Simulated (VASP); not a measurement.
# Na3Be2Ru2F3 (an interface model) in VASP: further runs

The runs below take Na3Be2Ru2F3 (an interface model) through single point, with PBE.

All numbers are computed with VASP 6.6.1; they aren't measurements. Logs are shortened: lines on timing, memory, paths and dates and some standing lists are left out, and cuts for length are marked.

### Step 1. Starting point

The cell holds a interface, 10 atoms: a = 3.099 Å, b = 2.946 Å, c = 15.020 Å, α = 89.67°, β = 89.78°, γ = 106.75°.

The cell was built by a generator and needn't be a form met in nature.

### Step 2. Single point, PBE

Input file INCAR:

```
SYSTEM = Na3Be2Ru2F3
  PREC = Accurate
  ENCUT = 520
  EDIFF = 1E-7
  ISMEAR = -1
  SIGMA = 0.1
  LREAL = .False.
  LASPH = .True.
  NELM = 100
  ALGO = Fast
  ISIF = 2
  LWAVE = .False.
  LCHARG = .False.
  GGA = PE
  NBANDS = 48
```

Input file KPOINTS:

```
Automatic mesh
0
Gamma
  5 5 1
  0 0 0
```

Input file POSCAR:

```
Na3Be2Ru2F3
1.0
   -3.0985860000      0.0001650000     -0.0058690000
    0.8491950000      2.8214590000     -0.0086160000
   -0.0282670000      0.0531490000    -15.0196940000
Na F Be Ru
3 3 2 2
Direct
    0.5336666272      0.1952458450      0.9473893857
    0.2324693371      0.4912715284      0.7320583124
    0.7241513933      0.7983607964      0.5456407620
    0.8352021307      0.8204251349      0.8408495150
    0.3954721331      0.1758352974      0.6290741993
    0.0214140720      0.3937956843      0.4321640892
    0.0553862663      0.8103111808      0.2260265953
    0.9338661395      0.9988256952      0.0899013161
    0.4924615550      0.4027530207      0.3111179644
    0.5167320090      0.4061431598      0.1509241114
```

Potentials or basis: VASP PAW PBE potentials, release 64 (Na_pv, F, Be, Ru_pv).

The run is started by

```sh
$ cat potpaw_PBE.64/Na_pv/POTCAR potpaw_PBE.64/F/POTCAR potpaw_PBE.64/Be/POTCAR potpaw_PBE.64/Ru_pv/POTCAR > POTCAR
$ mpirun -np 1 vasp_std > vasp.out
```

OUTCAR:

```text
SYSTEM = Na3Be2Ru2F3
   PREC = Accurate
   ENCUT = 520
   EDIFF = 1E-7
   ISMEAR = -1
   LREAL = .False.
   LASPH = .True.
   NELM = 100
   ISIF = 2
   GGA = PE

 ion  position               nearest neighbor table
   1  0.534  0.195  0.947-   4 2.29
   2  0.232  0.491  0.732-   5 1.95
   3  0.724  0.798  0.546-   5 2.12   5 2.20
   4  0.835  0.820  0.841-   1 2.29
   5  0.395  0.176  0.629-   2 1.95   3 2.12   3 2.20
   6  0.021  0.394  0.432-   9 2.32   9 2.46
   7  0.055  0.810  0.226-  10 2.09   8 2.18   9 2.21  10 2.22   9 2.28  10 2.39   9 2.42
   8  0.934  0.999  0.090-  10 2.06  10 2.08   7 2.18  10 2.20
   9  0.492  0.403  0.311-   7 2.21   7 2.28   6 2.32  10 2.41   7 2.42   6 2.46
  10  0.517  0.406  0.151-   8 2.06   8 2.08   7 2.09   8 2.20   7 2.22   7 2.39   9 2.41

  LATTYP: Found a triclinic cell.
 ALAT       =     3.6085359474
 B/A-ratio  =     0.8586838562
 C/A-ratio  =     4.1623015136
 COS(alpha) =     0.0037762368
 COS(beta)  =     0.0079541319
 COS(gamma) =     0.6234009255

  Lattice vectors:

 A1 = (   2.2493910000,  -2.8216240000,   0.0144850000)
 A2 = (   3.0985860000,  -0.0001650000,   0.0058690000)
 A3 = (   0.0282670000,  -0.0531490000,  15.0196940000)

Analysis of symmetry for initial positions (statically):
=====================================================================
 Subroutine PRICEL returns:
 Original cell was already a primitive cell.

 Routine SETGRP: Setting up the symmetry group for a
 triclinic supercell.

 Subroutine GETGRP returns: Found  1 space group operations
 (whereof  1 operations were pure point group operations)
 out of a pool of  2 trial point group operations.

The static configuration has the point symmetry C_1 .

Analysis of symmetry for dynamics (positions and initial velocities):
=====================================================================
 Subroutine PRICEL returns:
 Original cell was already a primitive cell.

 Routine SETGRP: Setting up the symmetry group for a
 triclinic supercell.

 Subroutine GETGRP returns: Found  1 space group operations
 (whereof  1 operations were pure point group operations)
 out of a pool of  2 trial point group operations.

The dynamic configuration has the point symmetry C_1 .

 Subroutine INISYM returns: Found  1 space group operations
 (whereof  1 operations are pure point group operations),
 and found     1 'primitive' translations

[... 104 lines left out ...]
   ISIF   =      2    stress and relaxation
   ISYM   =      2    0-nonsym 1-usesym 2-fastsym
   POTIM  = 0.5000    time-step for ionic-motion
   TEBEG  =    0.0;   TEEND  =   0.0 temperature during run
   PSTRESS=    0.0 pullay stress
   NELECT =      74.0000    total number of electrons
   NUPDOWN=      -1.0000    fix difference up-down
   EMIN   =  10.00;   EMAX   =-10.00  energy-range for DOS
   EFERMI =   0.00;   METHOD = LEGACY
   ISMEAR =    -1;   SIGMA  =   0.10  broadening in eV -4-tet -1-fermi 0-gaus
   EFERMI_NEDOS =   21; number of points for ismear=-14 and -15
   IALGO  =     68    algorithm
   IMIX   =      4    mixing-type and parameters
     AMIX     =   0.40;   BMIX     =  1.00
     AMIX_MAG =   1.60;   BMIX_MAG =  1.00
  volume/ion in A,a.u.               =      13.13        88.61
  Fermi-wavevector in a.u.,A,eV,Ry     =   1.352237  2.555357 24.878846  1.828544
  Thomas-Fermi vector in A             =   2.479592
   LORBIT       =      0    0 simple, 1 ext, 2 COOP (PROOUT), +10 PAW based schemes
   GGA     = PE    functional components
   LHFCALC =     F    Hartree Fock is set to
   AEXX    =    0.0000 exact exchange contribution
   IVDW    =     0    specifies the selected vdW correction
   LEPSILON=     F    determine dielectric tensor
   LRPA    =     F    only Hartree local field effects (RPA)
 non-spin polarized calculation
 RMM-DIIS sequential band-by-band and
  energy-cutoff  :      520.00
  volume of cell :      131.31
 maximum number of plane-waves:      3563
   NGX = 11   NGY = 11   NGZ = 55

 number of electron      73.9999988 magnetization

 Free energy of the ion-electron system (eV)
  ---------------------------------------------------
  ext. energy  EPLUGINS =         0.00000000
  ---------------------------------------------------
  free energy    TOTEN  =       -46.19385789 eV

  energy without entropy =      -46.02681397  energy(sigma->0) =      -46.11033593

 E-fermi :   4.8835     XC(G=0):  -9.9396

 val. band max:        4.8677018717   @ k =   0.4000   0.2000  -0.0000
 cond. band min:       4.9849673790   @ k =   0.4000   0.4000  -0.0000
 fundamental gap:      0.1172655073
 Fermi energy:         4.8835012797

 k-point     1 :       0.0000    0.0000    0.0000
  band No.  band energies     occupation
      1     -38.1180      2.00000
      2     -37.5800      2.00000
      3     -37.4746      2.00000
      4     -37.4275      2.00000
      5     -37.3442      2.00000
      6     -37.1350      2.00000
[... 652 lines left out ...]
     47      12.2148      0.00000
     48      12.9198      0.00000

------------------------ aborting loop because EDIFF is reached ----------------------------------------

  FORCE on cell =-STRESS in cart. coord.  units (eV):
  Direction    XX          YY          ZZ          XY          YZ          ZX
  --------------------------------------------------------------------------------------
  -------------------------------------------------------------------------------------
  Total        2.8102577      7.6949064      6.1804826     -4.3009153     -1.4350959     -1.2526623
  in kB       34.2892914     93.8892134     75.4110072    -52.4775129    -17.5102876    -15.2843290
  external PRESSURE =      67.8631707 kB  Pullay stress =       0.0000000 kB

 VOLUME and BASIS-vectors are now :
 -----------------------------------------------------------------------------
  energy-cutoff  :      520.00
  volume of cell :      131.31
      direct lattice vectors                 reciprocal lattice vectors
    -3.098586000  0.000165000 -0.005869000    -0.322724480  0.097135634  0.000951092
     0.849195000  2.821459000 -0.008616000     0.000016498  0.354425422  0.001254146
    -0.028267000  0.053149000-15.019694000     0.000126096 -0.000241271 -0.066580344

 POSITION                                       TOTAL-FORCE (eV/Angst)
 -----------------------------------------------------------------------------------
     -1.51459      0.60132    -14.23431         0.163557      0.105820      0.982271
     -0.32383      1.42505    -11.00089         0.760175      0.784649     -1.865069
     -1.58131      2.28166     -8.20649        -0.393435     -0.018967      1.321503
     -1.91501      2.35962    -12.64127        -0.100496     -0.006685      0.460051
     -1.09387      0.52961     -9.45234        -0.350120     -0.801856      0.445444
      0.25584      1.13405     -6.49449         0.042362      0.015917     -0.810381
      0.51010      2.29828     -3.40216        -0.453276      0.963866     -1.424757
     -2.04801      2.82308     -1.36438        -0.739367     -0.387986      0.888276
     -1.19271      1.15297     -4.67926        -0.068902     -0.397932     -1.613328
     -1.26051      1.15402     -2.27337         1.139503     -0.256827      1.615989
 -----------------------------------------------------------------------------------
    total drift:                                0.000493      0.000055     -0.000882

  FREE ENERGIE OF THE ION-ELECTRON SYSTEM (eV)
  ---------------------------------------------------
  free  energy   TOTEN  =       -46.1938578882 eV

  energy  without entropy=      -46.0268139678  energy(sigma->0) =      -46.11033593
```

Wall time 3.5 min (1 thread of Intel Xeon Platinum 8175M at 2.50GHz (Skylake/Cascade Lake), shared host); peak memory 0.27 GiB.

Results:

| Item | Value |
| --- | --- |
| Free energy | -46.1939 eV |
| Pressure | 6.8 GPa |
| Largest force | 2.161 eV/Å |
| Band gap on the k mesh | none (metal or under the smearing width) |

Forces on the atoms (eV/Å):
```
Na   0.164  0.106  0.982
Na   0.760  0.785 -1.865
Na  -0.393 -0.019  1.322
F   -0.100 -0.007  0.460
F   -0.350 -0.802  0.445
F    0.042  0.016 -0.810
Be  -0.453  0.964 -1.425
Be  -0.739 -0.388  0.888
Ru  -0.069 -0.398 -1.613
Ru   1.140 -0.257  1.616
```

Caveat: the k mesh is coarse (spacing up to 0.45 Å⁻¹), so the values aren't converged.

### Step 3. Single point, PBE

Input file INCAR:

```
SYSTEM = Na3Be2Ru2F3
PREC = Accurate ; ENCUT = 520
EDIFF = 1E-6 ; ISMEAR = -1
SIGMA = 0.1 ; LREAL = .FALSE.
LASPH = .TRUE. ; NELM = 100
ALGO = Normal ; ISIF = 2
LWAVE = .FALSE. ; LCHARG = .FALSE.
GGA = PE ; NBANDS = 48
```

Input file KPOINTS:

```
regular mesh
0
G
  5 5 1
  0 0 0
```

Input file POSCAR:

```
Na3Be2Ru2F3
1.0
   -3.0985860000      0.0001650000     -0.0058690000
    0.8491950000      2.8214590000     -0.0086160000
   -0.0282670000      0.0531490000    -15.0196940000
Na F Be Ru
3 3 2 2
Direct
    0.5896561456      0.2309676341      0.9298575118
    0.2917770820      0.5338996910      0.7419098872
    0.6675016180      0.7489587873      0.5454731238
    0.8834149577      0.8269440170      0.8308453080
    0.3256420567      0.1430858308      0.6275464054
    0.8712275774      0.3024231697      0.4510089278
    0.1510253582      0.8306163358      0.2455576686
    0.9498974788      0.0280303965      0.1015758072
    0.4919034823      0.3894773662      0.3121303458
    0.5262866525      0.4305253320      0.1475397446
```

Potentials or basis: VASP PAW PBE potentials, release 64 (Na_pv, F, Be, Ru_pv).

The run is started by

```sh
$ cat potpaw_PBE.64/Na_pv/POTCAR potpaw_PBE.64/F/POTCAR potpaw_PBE.64/Be/POTCAR potpaw_PBE.64/Ru_pv/POTCAR > POTCAR
$ mpirun -np 1 vasp_std > vasp.out
```

It took 2.9 min on 1 thread of Intel Xeon Platinum 8175M at 2.50GHz (Skylake/Cascade Lake), shared host; peak memory 0.27 GiB.

It converged, with:

| Quantity | Value |
| --- | --- |
| Free energy | -45.7897 eV |
| Pressure | 8.9 GPa |
| Largest force | 4.440 eV/Å |
| Band gap on the k mesh | none (metal or under the smearing width) |

Forces in eV/Å, atoms in the order of the input:
```
Na   0.134 -0.059 -0.207
Na   0.187  0.164  0.453
Na  -0.069 -0.065  0.285
F   -0.053  0.276 -0.337
F    0.105 -0.535 -0.800
F    0.001  0.345  1.173
Be   2.066 -1.265  1.984
Be  -0.700 -0.639  2.212
Ru  -2.102  1.097 -3.754
Ru   0.431  0.681 -1.009
```

Stress tensor (GPa, compression positive):
```
 5.89 -4.84 -0.79
-4.84 15.99 -2.49
-0.79 -2.49  4.84
```

Levels at points of the mesh, in eV from the Fermi level:
```tsv
k point	band 33	band 34	band 35	band 36	band 37	band 38	band 39	band 40	band 41	band 42
(0.00, 0.00, 0.00)	-2.49	-2.19	-1.96	-1.19	-0.69	-0.12	0.52	0.91	2.65	3.00
```

Caveat: the k mesh is coarse (spacing up to 0.45 Å⁻¹), so the values aren't converged.

### Step 4. Single point, PBE

Input file INCAR:

```
SYSTEM = Na3Be2Ru2F3
PREC     = Accurate       ! precision mode
ENCUT    = 520            ! plane-wave cutoff, eV
EDIFF    = 1E-6           ! SCF threshold, eV
ISMEAR   = -1             ! smearing method
SIGMA    = 0.1            ! smearing width, eV
LREAL    = .FALSE.        ! projectors in reciprocal space
LASPH    = .TRUE.         ! aspherical terms in the spheres
NELM     = 100            ! most SCF steps
ALGO     = Fast           ! electronic algorithm
ISIF     = 2              ! what is computed and relaxed
LWAVE    = .FALSE.        ! write WAVECAR
LCHARG   = .FALSE.        ! write CHGCAR
GGA      = PE             ! functional
NBANDS   = 48             ! bands
```

KPOINTS is that of step 3.

Input file POSCAR:

```
Na3Be2Ru2F3
1.0
   -3.0985860000      0.0001650000     -0.0058690000
    0.8491950000      2.8214590000     -0.0086160000
   -0.0282670000      0.0531490000    -15.0196940000
Na F Be Ru
3 3 2 2
Direct
    0.6374609248      0.2639272700      0.9136173310
    0.3429013428      0.5868659227      0.7478086488
    0.6124771649      0.6952450467      0.5430873053
    0.9391173925      0.8544128669      0.8251363642
    0.2429011789      0.0719651995      0.6344251328
    0.7265296622      0.2339912112      0.4551076027
    0.0374362586      0.7630657804      0.2320083027
    0.0406161503      0.9755204655      0.0601573201
    0.5121480517      0.3838998444      0.3209058402
    0.5303764723      0.4605502234      0.1455702839
```

The run is started by

```sh
$ cat potpaw_PBE.64/Na_pv/POTCAR potpaw_PBE.64/F/POTCAR potpaw_PBE.64/Be/POTCAR potpaw_PBE.64/Ru_pv/POTCAR > POTCAR
$ mpirun -np 1 vasp_std > vasp.out
```

It took 3.2 min on 1 thread of Intel Xeon Platinum 8175M at 2.50GHz (Skylake/Cascade Lake), shared host; peak memory 0.27 GiB.

It converged, with:

```yaml
Free_energy: -46.3461 eV
Pressure: 2.0 GPa
Largest_force: 2.758 eV/Å
Band_gap_on_the_k_mesh: none (metal or under the smearing width)
```

Forces in eV/Å, atoms in the order of the input:
```
Na   0.249 -0.074 -0.432
Na  -0.236 -0.491  1.874
Na   0.288 -0.027 -1.298
F    0.141  0.684 -0.740
F    0.045 -0.067 -0.504
F   -0.050  0.277  1.686
Be  -1.724  1.860 -1.084
Be  -0.013 -0.380 -1.169
Ru   0.023 -0.548 -0.264
Ru   1.277 -1.233  1.931
```

Stress tensor (GPa, compression positive):
```
-0.19 -2.56 -1.11
-2.56  2.17 -2.61
-1.11 -2.61  3.93
```

Levels at points of the mesh, in eV from the Fermi level:
```csv
k point,band 34,band 35,band 36,band 37,band 38,band 39,band 40,band 41
"(0.00, 0.00, 0.00)",-2.19,-0.91,-0.77,-0.31,-0.20,0.40,0.59,2.67
```

Caveat: the k mesh is coarse (spacing up to 0.45 Å⁻¹), so the values aren't converged.
